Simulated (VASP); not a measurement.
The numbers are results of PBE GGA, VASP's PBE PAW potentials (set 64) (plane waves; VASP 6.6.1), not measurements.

A VASP calculation is set up with these files.

File KPOINTS:
```
Automatic mesh
0
Gamma
8 8 1
0 0 0
```

**INCAR**
```
SYSTEM  =  Al(210) slab
PREC  =  Normal; ENCUT  =  400; LREAL  =  .FALSE.
LASPH  =  .TRUE.
EDIFF  =  1E-6; NELM  =  100; NELMIN  =  4
ALGO  =  Normal
ISMEAR  =  1; SIGMA  =  0.1
GGA  =  PE
LWAVE  =  .FALSE.; LCHARG  =  .FALSE.; LORBIT  =  11
LVHAR  =  .TRUE.
DIPOL  =  0.5 0.5 0.5
LDIPOL  =  .TRUE.; IDIPOL  =  3
```

### POSCAR
```
Al(210) slab
1.0
  4.9427846699   0.0000000000   0.0000000000
  3.2951894478   3.6841337099   0.0000000000
  0.0000000000   0.0000000000  23.9715316341
Al
10
direct
  0.6283235595   0.6283235595   0.3340133141
  0.9298253230   0.9298253230   0.3621363409
  0.2359861519   0.2359861519   0.4053775553
  0.5368274717   0.5368274717   0.4429987187
  0.8478017980   0.8478017980   0.4805683731
  0.1521982020   0.1521982020   0.5194316269
  0.4631725283   0.4631725283   0.5570012813
  0.7640138481   0.7640138481   0.5946224447
  0.0701746770   0.0701746770   0.6378636591
  0.3716764405   0.3716764405   0.6659866859
```

POTCAR, in this order: Al (PBE.64 set). Program: vasp_std. Read from the step before: WAVECAR.

Q: What does the run give for the energy per atom (σ→0), band gap (on the k-mesh)?

A: 
The energy per atom (σ→0) is -3.512 eV/atom and the band gap (on the k-mesh) comes out as none (metal, semimetal or under 0.01 eV).

**OSZICAR**
```
       N       E                     dE             d eps       ncg     rms          rms(c)
DAV:   1    -0.351210731292E+02   -0.35121E+02   -0.87178E-07   657   0.689E-03    0.385E-04
DAV:   2    -0.351210731513E+02   -0.22127E-07   -0.29347E-07   521   0.460E-03    0.435E-04
DAV:   3    -0.351210731663E+02   -0.15033E-07   -0.15666E-07   501   0.333E-03    0.487E-04
DAV:   4    -0.351210731746E+02   -0.82249E-08   -0.92756E-08   496   0.258E-03
   1 F= -.35121073E+02 E0= -.35122039E+02  d E =0.289893E-02
```

The cell is a thin slab with vacuum, built from Al (fcc): (210) face.
